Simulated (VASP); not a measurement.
Here is the system:

```
CELL_PARAMETERS angstrom
      1.73000    -2.99645     0.00000
      1.73000     2.99645     0.00000
      0.00000     0.00000     5.52000
ATOMIC_POSITIONS crystal
  Tl 0.33333 0.66667 0.25000
  Tl 0.66667 0.33333 0.75000
```

Level of theory: RPBE GGA, VASP's PBE PAW potentials (set 64) (plane waves; VASP 6.6.1). Numerical set-up: 520 eV cut-off, 11×11×6 Γ-centred mesh, first-order Methfessel-Paxton smearing of 0.10 eV, potentials Tl_d.

Energy and stress use the plane-wave basis of the starting cell.

The ions, cell shape and volume are relaxed. Predict the relaxed structure.

```
CELL_PARAMETERS angstrom
      1.84519    -3.19596     0.00000
      1.84519     3.19596     0.00000
      0.00000     0.00000     5.72906
ATOMIC_POSITIONS crystal
  Tl 0.33333 0.66667 0.25000
  Tl 0.66667 0.33333 0.75000
```
Space group P6_3/mmc (194), at a tolerance of 0.03 Å.

How do energy and volume change from the first to the last step?

The energy (σ→0) changes by -67.6 meV/atom and the volume by +18.1 %, in 10 ionic steps.

The compound is Tl in the hcp structure. This run relaxes it. Symmetry was kept, so distortions that lower it aren't found.
